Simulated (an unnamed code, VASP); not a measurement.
**InCl3 in two plane-wave programs**

Wanted: the spread between two codes on one cell, functional and k mesh. The cell is generated by rule, not measured, and may not be a known phase. The cell is taken from a series of runs on this material, whose earlier steps may have relaxed, scaled, displaced or heated it; both programs get it as it stands.

Method: plane waves, with VASP 6.6.1 beside it; PBEsol, in the unnamed code.

The structure was built from a prototype and need not be the compound's stable phase.

### Step 1. Set-up

The structure is trigonal, space group R-3c (No. 167). Conventional cell: a = 7.105 Å, b = 7.105 Å, c = 17.404 Å, α = 90.00°, β = 90.00°, γ = 120.00°. Nearest to In lie 6 Cl at 2.52 Å. Nearest to Cl lie 2 In at 2.52 Å. Farther neighbours and most contacts between anions are not listed.

As a file:

```
In Cl
1.0
     5.02396    5.02396    0.00000
     5.02396    0.00000    5.02396
     5.02396    0.00000   -5.02396
In Cl
2 6
Direct
  0.00000 0.00000 0.00000
  0.00000 0.50000 0.50000
  0.01970 0.25000 0.23030
  0.98030 0.75000 0.76970
  0.50000 0.73030 0.75000
  0.50000 0.26970 0.25000
  0.01970 0.23030 0.73030
  0.98030 0.76970 0.26970
```

### Step 2. VASP: single point, PBEsol, pair 1

With cell and atoms fixed, the geometry can't cause a difference; cores, projectors, grids and the points listed under the comparison can.

Lines of VASP's logs that name or quote its potential files are left out.

Input file INCAR:

```
SYSTEM = InCl3
PREC = Accurate
ENCUT = 500
EDIFF = 1E-06
NELM = 120
ISMEAR = 1
SIGMA = 0.2
LREAL = .FALSE.
ALGO = Normal
GGA = PS
NBANDS = 42
LORBIT = 11
LWAVE = .FALSE.
LCHARG = .FALSE.
ISIF = 2
LASPH = .TRUE.
GGA_COMPAT = .FALSE.
EFERMI = MIDGAP
KPAR = 2
```

Input file POSCAR:

```
InCl3
1.0
    5.0239648185      5.0239648185      0.0000000000
    5.0239648185      0.0000000000      5.0239648185
    5.0239648185      0.0000000000     -5.0239648185
In Cl
2 6
Direct
    0.0000000000      0.0000000000      0.0000000000
    0.0000000000      0.5000000000      0.5000000000
    0.0197045467      0.2500000000      0.2302954533
    0.9802954533      0.7500000000      0.7697045467
    0.5000000000      0.7302954533      0.7500000000
    0.5000000000      0.2697045467      0.2500000000
    0.0197045467      0.2302954533      0.7302954533
    0.9802954533      0.7697045467      0.2697045467
```

Input file KPOINTS:

```
Automatic mesh
0
Gamma
8 8 8
0 0 0
```

Potentials, in the order of the species: In_d and Cl (PBE family, release 64).

On the command line:

```bash
> mpirun -np 2 vasp_std
```

Numbers of over 12 decimals in the logs are rounded to 6 here.

The log of the run:

```text
[banner, memory and clock lines left out]
running    2 mpi-ranks, on    1 nodes
 distrk:  each k-point on    1 cores,    2 groups
 distr:  one band on    1 cores,    1 groups

 POSCAR found type information on POSCAR InCl
 POSCAR found :  2 types and       8 ions
|                                                                             |
|               ----> ADVICE to this user running VASP <----                  |
|                                                                             |
|     You enforced a specific xc type in the INCAR file but a different       |
|     [... a line on the potential file left out ...]
|     I HOPE YOU KNOW WHAT YOU ARE DOING!                                     |
|                                                                             |

 LDA part: xc-table for (Slater+PW92), standard interpolation
 POSCAR, INCAR and KPOINTS ok, starting setup
 FFT: planning ... GRIDC
 FFT: planning ... GRID_SOFT
 FFT: planning ... GRID
 WAVECAR not read
 entering main loop
       N       E                     dE             d eps       ncg     rms          rms(c)
DAV:   1     0.710864993267E+03    0.71086E+03   -0.28819E+04  5460   0.152E+03
DAV:   2     0.842762237612E+02   -0.62659E+03   -0.60331E+03  6606   0.379E+02
DAV:   3    -0.206315129981E+02   -0.10491E+03   -0.10329E+03  6406   0.173E+02
DAV:   4    -0.265682724985E+02   -0.59368E+01   -0.59097E+01  6840   0.475E+01
DAV:   5    -0.269024027505E+02   -0.33413E+00   -0.32342E+00  8416   0.106E+01    0.105E+01
DAV:   6    -0.252750852337E+02    0.16273E+01   -0.27372E+00  7820   0.235E+01    0.704E+00
DAV:   7    -0.250704820491E+02    0.20460E+00   -0.10294E+00  8472   0.130E+01    0.278E+00
DAV:   8    -0.250708054257E+02   -0.32338E-03   -0.27054E-01  8770   0.496E+00    0.690E-01
DAV:   9    -0.250700452365E+02    0.76019E-03   -0.11741E-02  8774   0.129E+00    0.294E-01
DAV:  10    -0.250700572569E+02   -0.12020E-04   -0.18387E-03  8722   0.470E-01    0.119E-01
DAV:  11    -0.250701083104E+02   -0.51053E-04   -0.59254E-04  8742   0.222E-01    0.339E-02
DAV:  12    -0.250701099518E+02   -0.16415E-05   -0.18009E-05  8670   0.394E-02    0.136E-02
DAV:  13    -0.250701131454E+02   -0.31935E-05   -0.57580E-06  7170   0.340E-02    0.415E-03
DAV:  14    -0.250701129210E+02    0.22437E-06   -0.61276E-07  4622   0.702E-03
   1 F= -.25070113E+02 E0= -.25076765E+02  d E =0.199548E-01
```

Parts of OUTCAR (step 2):

```text
ion  position               nearest neighbor table
   1  0.000  0.000  0.000-   7 2.52   8 2.52   5 2.52   3 2.52   4 2.52   6 2.52
   2  0.000  0.500  0.500-   7 2.52   8 2.52   6 2.52   3 2.52   4 2.52   5 2.52
   3  0.020  0.250  0.230-   1 2.52   2 2.52
   4  0.980  0.750  0.770-   1 2.52   2 2.52
   5  0.500  0.730  0.750-   2 2.52   1 2.52
   6  0.500  0.270  0.250-   1 2.52   2 2.52
   7  0.020  0.230  0.730-   1 2.52   2 2.52
   8  0.980  0.770  0.270-   1 2.52   2 2.52

  LATTYP: Found a face centered cubic cell.
 ALAT       =    10.0479296370

 Subroutine GETGRP returns: Found 12 space group operations
 (whereof  6 operations were pure point group operations)

The static configuration has the point symmetry S_6 .
 The point group associated with its full space group is D_3d.

 Found     65 irreducible k-points:

   k-points           NKPTS =     65   k-points in BZ     NKDIM =     65   number of bands    NBANDS=     42

   dimension x,y,z NGX =    54 NGY =   54 NGZ =   54
   dimension x,y,z NGXF=   108 NGYF=  108 NGZF=  108

   ENCUT  =  500.0 eV  36.75 Ry    6.06 a.u.  12.95 12.95 12.95*2*pi/ulx,y,z

   NELECT =      68.0000    total number of electrons

 k-points in reciprocal lattice and weights: Automatic mesh
   0.00000000  0.00000000  0.00000000       0.002
   0.12500000  0.00000000  0.00000000       0.012
   0.25000000  0.00000000  0.00000000       0.012
   0.37500000  0.00000000  0.00000000       0.012
   0.50000000  0.00000000  0.00000000       0.006
   0.00000000  0.12500000  0.00000000       0.012
  -0.12500000  0.00000000 -0.12500000       0.004
   0.25000000  0.12500000  0.00000000       0.023
   0.25000000  0.00000000  0.12500000       0.012
[...]
-0.37500000 -0.12500000  0.37500000       0.023
  -0.25000000  0.25000000  0.25000000       0.012

 average (electrostatic) potential at core
       1-100.7060       2-100.7060       3 -94.5505       4 -94.5505       5 -94.5505
       6 -94.5505       7 -94.5505       8 -94.5505

 E-fermi :  -0.6019

 k-point     1 :       0.0000    0.0000    0.0000
  band No.  band energies     occupation
    ...
     30      -1.3339      2.00000
     31      -1.3206      2.00000
     32      -1.3099      2.00001
     33      -0.6634      1.49433
     34      -0.6634      1.49433
     35      -0.5009      0.25446
     36       4.6474      0.00000
     37       4.6474      0.00000
     38       4.6623      0.00000
     39       5.9476      0.00000
    ...

 k-point     2 :       0.1250    0.0000    0.0000
  band No.  band energies     occupation
    ...
     30      -1.3428      2.00000
     31      -1.3345      2.00000
     32      -0.8964      2.05772
     33      -0.7584      1.97107
     34      -0.6907      1.67579
     35      -0.3089     -0.05838
     36       4.5425      0.00000
     37       4.7677      0.00000
     38       4.7782      0.00000
     39       6.1049      0.00000
    ...

 k-point     3 :       0.2500    0.0000    0.0000
  band No.  band energies     occupation
    ...
     30      -1.3442      2.00000
     31      -1.3354      2.00000
     32      -1.0322      2.00951
     33      -1.0065      2.01482
     34      -0.6799      1.60828
     35       0.5777     -0.00000
     36       4.3816      0.00000
     37       5.0612      0.00000
     38       5.0730      0.00000
     39       6.5399      0.00000
    ...

  Total       -0.3139483     -0.3139483     -0.3139483     -0.0117358      0.0117358      0.0117358
  in kB       -1.9833479     -1.9833479     -1.9833479     -0.0741403      0.0741403      0.0741403
  external PRESSURE =      -1.9833479 kB  Pullay stress =       0.0000000 kB

  energy-cutoff  :      500.00
  volume of cell :      253.61
      direct lattice vectors                 reciprocal lattice vectors
     5.023964818  5.023964818  0.000000000     0.000000000  0.199045980  0.000000000
     5.023964818  0.000000000  5.023964818     0.099522990 -0.099522990  0.099522990
     5.023964818  0.000000000 -5.023964818     0.099522990 -0.099522990 -0.099522990

 POSITION                                       TOTAL-FORCE (eV/Angst)
 -----------------------------------------------------------------------------------
      0.00000      0.00000      0.00000         0.000000      0.000000      0.000000
      5.02396      0.00000      0.00000         0.000000      0.000000      0.000000
      2.51198      0.09899      0.09899         0.000000      0.083791      0.083791
     12.55991      4.92497     -0.09899         0.000000     -0.083791     -0.083791
      9.94893      2.51198     -0.09899        -0.083791     -0.000000     -0.083791
      5.12296      2.51198      0.09899         0.083791      0.000000      0.083791
      4.92497      0.09899     -2.51198        -0.083791      0.083791      0.000000
     10.14692      4.92497      2.51198         0.083791     -0.083791      0.000000
 -----------------------------------------------------------------------------------
    total drift:                               -0.000000     -0.000000     -0.000000

  FREE ENERGIE OF THE ION-ELECTRON SYSTEM (eV)
  ---------------------------------------------------
  free  energy   TOTEN  =       -25.0701129210 eV

  energy  without entropy=      -25.0900676988  energy(sigma->0) =      -25.07676451

 total charge
# of ion       s       p       d       tot
------------------------------------------
    1        0.665   0.552   9.982  11.199
    2        0.665   0.552   9.982  11.199
    3        1.587   3.508   0.000   5.094
    4        1.587   3.508   0.000   5.094
    5        1.587   3.508   0.000   5.094
    6        1.587   3.508   0.000   5.094
    7        1.587   3.508   0.000   5.094
    8        1.587   3.508   0.000   5.094
--------------------------------------------------
tot         10.851  22.149  19.964  52.964

[... 3 further parts left out ...]
```

The gap is under twice the smearing width, so the edge states are partly filled and the run can't tell a small gap from a semimetal. Methfessel-Paxton smearing is not meant for a cell with a gap.

### Step 3. The unnamed code: single point, PBEsol, pair 1

The unnamed code runs on its default PAW (the set named soft_2) files.

The same cell, functional, mesh and smearing now go to the unnamed code, which takes its cutoff from its data sets.

Input file input.yaml:

```yaml
crystal:
  lattice:
    - [5.0239648185, 5.0239648185, 0.0]
    - [5.0239648185, 0.0, 5.0239648185]
    - [5.0239648185, 0.0, -5.0239648185]
  atoms:
    - { symbol: In, position: [0.0, 0.0, 0.0] }
    - { symbol: In, position: [0.0, 0.5, 0.5] }
    - { symbol: Cl, position: [0.0197045467, 0.25, 0.2302954533] }
    - { symbol: Cl, position: [-0.0197045467, 0.75, 0.7697045467] }
    - { symbol: Cl, position: [0.5, 0.7302954533, 0.75] }
    - { symbol: Cl, position: [0.5, 0.2697045467, 0.25] }
    - { symbol: Cl, position: [0.0197045467, 0.2302954533, 0.7302954533] }
    - { symbol: Cl, position: [-0.0197045467, 0.7697045467, 0.2697045467] }
kpoints:
  mp_grid: { grid: [8, 8, 8] }
hamiltonian:
  xc: pbesol
scf:
  occupations: { method: methfessel_paxton, width: 0.2 }
output:
  forces: true
  stress: true
  eigenvalues: true
  write_density: true
  write_potential: true
  elf: true
  volumetric_format: npy
```

On the command line:

```bash
> dft run input.yaml --threads 4 --pin off --max-ram 7168MiB --backend cpu --events-out ev --progress --plain --runs-dir out
```

The log of the run:

```text
Engine: dft, aarch64-unknown-linux-gnu
Pseudopotentials: kind: paw
Pseudopotential: In, paw, valence charge 13, recommended cutoff 420 eV (normal), In.paw
Pseudopotential: Cl, paw, valence charge 7, recommended cutoff 420 eV (normal), Cl.paw
Functional definition: PBEsol
  exchange = pbesol_x
  correlation = pbesol_c
Crystal: 8 atoms, lattice volume = 253.612 Å³
Basis set: ecut = 420 eV, 4957 PW (Γ), exchange–correlation on 96×96×96 points (8 copies of the dense FFT grid, shifted against one another)
Bands: 42, of which v1, the nominal top of the filled ones, is band 34 counted from 1 (33 counted from 0)
Symmetry: 12 space group operations
Space group: R-3c (ITA 167), of the structure as read, at distance tolerance 6.3e-5 Å
k-points: 65 of 512
Non-local potential: In, projectors of the file, l = 0: 2, l = 1: 2, l = 2: 2, l = 3: 2
Non-local potential: Cl, projectors of the file, l = 0: 2, l = 1: 2, l = 2: 2
PAW form: soft (Blöchl's): semilocal exchange-correlation on the pseudo side does not see the compensation charge
PAW frozen core: In, regenerated for the run's functional, and the local potential with it (the file was generated under x = pbe(κ = 0.804, μ = 0.219515), c = pbe(β = 0.066725))
PAW frozen core: Cl, regenerated for the run's functional, and the local potential with it (the file was generated under x = pbe(κ = 0.804, μ = 0.219515), c = pbe(β = 0.066725))
PAW one-centre angular grid: In, 590 points (default); XC on 64 Gauss nodes
PAW one-centre angular grid: Cl, 110 points (default); XC on 64 Gauss nodes
Initial density: superposition of atomic densities (neutral atoms: chi_scale 0, normalization atom), corrected by the library's trained network
Initial wavefunctions: pseudopotential atomic-orbital guess
Functional: x = pbesol(κ = 0.804, μ = 0.123457), c = pbesol(β = 0.046)
SCF iter   1: F=—  HF=-17422.801553 eV  |F-HF|=—  |Δ(HF+E_count)|=         —  Δρ=3.82e-3  dr2=4.32e-2  ethr=1.77e-3  ⟨swp⟩=9.2  Hψ=12349  notcnv=0
preconditioner: auto → Resta (q_TF=auto, 2.191 Å⁻¹)  ε∞=3.0  [insulator: Δε(μ)=0.156 eV  Ē_g=13.740 eV  σ=0.200 eV  W_gap=0.60  n_scr=58 (ndim 8)  ℏωp=19.2 eV  f_vac=0.244  D(μ)=1.31/eV (n_scr^D=0)  ε∞_Penn≈3.0  vacuum switching on, ρ_ref=1.4e-2 e/Å³]
SCF iter   2: F=—  HF=-17422.791575 eV  |F-HF|=—  |Δ(HF+E_count)|=   9.98e-3  S|Δr|=    0.00e0  Δρ=1.37e-3  dr2=5.63e-3  ethr=6.35e-5  ⟨swp⟩=2.8  Hψ=5541  notcnv=0  defer=29
SCF iter   3: F=—  HF=-17422.790266 eV  |F-HF|=—  |Δ(HF+E_count)|=   1.31e-3  S|Δr|=    0.00e0  Δρ=3.40e-4  dr2=2.66e-4  ethr=8.28e-6  ⟨swp⟩=2.8  Hψ=4718  notcnv=0  defer=29
SCF iter   4: F=—  HF=-17422.790302 eV  |F-HF|=—  |Δ(HF+E_count)|=   3.66e-5  S|Δr|=    0.00e0  Δρ=8.04e-5  dr2=1.76e-5  ethr=3.92e-7  ⟨swp⟩=2.8  Hψ=4897  notcnv=0  defer=29
SCF iter   5: F=—  HF=-17422.790176 eV  |F-HF|=—  |Δ(HF+E_count)|=   1.26e-4  S|Δr|=    0.00e0  Δρ=2.60e-5  dr2=1.53e-6  ethr=2.59e-8  ⟨swp⟩=2.0  Hψ=3750  notcnv=0  defer=29
SCF iter   6: F=—  HF=-17422.790177 eV  |F-HF|=—  |Δ(HF+E_count)|=   1.47e-6  S|Δr|=    0.00e0  Δρ=7.03e-6  dr2=1.32e-7  ethr=2.24e-9  ⟨swp⟩=2.0  Hψ=4502  notcnv=0  defer=29
SCF iter   7: F=-17422.790177 eV  HF=-17422.790177 eV  |F-HF|=6.62e-10  |Δ(HF+E_count)|=   2.27e-9  S|Δr|=    0.00e0  Δρ=1.92e-6  dr2=7.67e-9  ethr=1.47e-10  ⟨swp⟩=15.9  Hψ=20446  notcnv=0
SCF 1 converged in 7 iterations: F = -17422.790177 eV  dr2 = 7.67e-9
  greatest PAW one-centre occupation: 0.986 electrons in one spin orbital (limit 2), on the In atom at site 0 (counted from 0), in its partial waves of l = 2
WARN: The input density's exchange-correlation potential varies sharply where the density is thin. Do not read a vacuum level from v_tot or v_xc, or from such a field of the output density. On a cell that repeats whose density bears no net charge and no dipole along the vacuum's axis use v_es (v_loc + v_h of the components); under efield.dipole_correction with no amplitude use v_es + v_field, which holds any external [...]
SCF converged after 7 iterations
Stability not checked: this state was not tested for a lower state beside it, because cold or Methfessel-Paxton smearing, or corrected tetrahedra, fill the levels in a way that the test cannot read (fill_not_monotonic; see scf.lower_state_search)
Free energy (F): -17422.790177 eV
Harris-Foulkes:  -17422.790177 eV  (|F-HF|=6.62e-10)
Internal energy: -17422.810071 eV  (E = F + TS)
E sigma→0 (E₀):  -17422.795151 eV
Entropy (-TS):   0.019894 eV (2.487 meV/atom)
Fermi energy:    0.673779 eV
Step filling:    the computed levels leave a gap of 0.1583 eV = 0.8 smearing widths at the electron count; against every level under it full and every level over it empty, smearing changes F+E_penalty+E_count by +8.487 meV and its σ→0 estimate by +3.514 meV
--- Per-component energies (eV) ---
  E_band       = -454.223864
  E_kinetic    = 1450.576763
  E_local      = -5676.428771  (includes V_loc(G=0)·N_el)
  E_nonlocal   = 916.710347
  E_hartree    = 2189.039217
  E_xc         = -1055.801715
  E_vxc        = -919.397176  (∫ρ·V_xc dr)
  E_paw        = -12028.475529  (= ΣΔE_a)
  E_vpaw       = -603.763828  (= ΣTr[D̂ρ^β])
  E_aug_tail   = 0.000618  (compensation charges beyond the density's cutoff)
  E_ewald      = -3219.373399
  E_core_change = 0.942398  (= ΣΔE_core)
  E_smearing   = 0.019894  (= −TS)
  E_closure    = 0.000000  (closes the sum)
  Σ components = -17422.790177   (vs F -17422.790177, Δ=0.00e0)
--- Forces (eV/Å), atoms counted from 1 ---
  atom   1  In     0.00000000     0.00000000    -0.00000000
  atom   2  In     0.00000000     0.00000000    -0.00000000
  atom   3  Cl    -0.00000000     0.08378654     0.08378654
  atom   4  Cl     0.00000000    -0.08378654    -0.08378654
  atom   5  Cl    -0.08378654    -0.00000000    -0.08378654
  atom   6  Cl     0.08378654     0.00000000     0.08378654
  atom   7  Cl    -0.08378654     0.08378654     0.00000000
  atom   8  Cl     0.08378654    -0.08378654    -0.00000000
  max |Σ_I F_I| component: 2.78e-17 eV/Å
--- Stress (GPa, compression-positive) ---
       -0.156867      -0.007478       0.007478
       -0.007478      -0.156867       0.007478
        0.007478       0.007478      -0.156867
  P = ⅓ Tr σ = -0.1569 GPa (-1.569 kbar)
--- Band table (eV; the first three rows and the last of 65) ---
  k-point 0: bands = [... 30 lower, -0.0478, -0.0436, 0.6123, 0.6123, 0.7707, 5.8876, 5.8876, 5.9027, ... 4 higher]
  k-point 1: bands = [... 30 lower, -0.0372, 0.3405, 0.5602, 0.5792, 0.8763, 5.5595, 6.1147, 6.1256, ... 4 higher]
  k-point 2: bands = [... 30 lower, 0.0155, 0.3927, 0.4476, 0.4936, 1.4427, 4.8517, 6.7219, 6.7277, ... 4 higher]
  k-point 64: bands = [... 30 lower, 0.1975, 0.1975, 0.2038, 0.2038, 3.1460, 3.1460, 8.5033, 8.5033, ... 4 higher]
```

Run time: 9.5 s. Hardware: 4 threads of Arm Neoverse V2, shared host; peak memory 0.89 GiB.

Reading the cycles: dr2 is the Hartree energy of the density residual (eV), the measure of convergence; HF is the Harris–Foulkes estimate of the energy, which meets the free energy F at convergence.

The run ends at a pressure of -0.16 GPa, with forces up to 0.12 eV/Å.

### Step 4. Comparison

Known differences besides the potentials themselves: the cutoff is 420 eV in the unnamed code and 500 eV in VASP; the unnamed code makes its cores anew for this functional, VASP keeps those of its PBE data sets. Total energies have different zeros and are not compared.

The two programs side by side:

```tsv
quantity	unnamed code	VASP	difference
pressure (GPa)	-0.16	-0.20	+0.04
```

Forces (eV/Å; atoms numbered as in POSCAR):

```tsv
atom	unnamed code x, y, z	VASP x, y, z
In1	0.000, 0.000, 0.000	0.000, 0.000, 0.000
In2	0.000, 0.000, 0.000	0.000, 0.000, 0.000
Cl3	0.000, 0.084, 0.084	0.000, 0.084, 0.084
Cl4	0.000, -0.084, -0.084	0.000, -0.084, -0.084
Cl5	-0.084, 0.000, -0.084	-0.084, 0.000, -0.084
Cl6	0.084, 0.000, 0.084	0.084, 0.000, 0.084
Cl7	-0.084, 0.084, 0.000	-0.084, 0.084, 0.000
Cl8	0.084, -0.084, 0.000	0.084, -0.084, 0.000
```

The forces differ by 0.0 meV/Å r.m.s., which is 0.0 % of the r.m.s. force of 0.059 eV/Å (both taken over all components).

(Continued in part 2 of 2.)

[Lines on the potential files, build, host, timing and source positions are cut from VASP's logs without a mark.]

[Logs are printed without paths, hosts, clocks, repeated set-up lines and the standing remarks that a program may print on its own settings, such as how far it seeks lower states.]

[Hosts, paths, dates, database ids (printed as entryN), source tags and the programs' standing remarks are cut or masked in the printed files.]

[VASP runs that did not converge can be left out without a line of their own.]
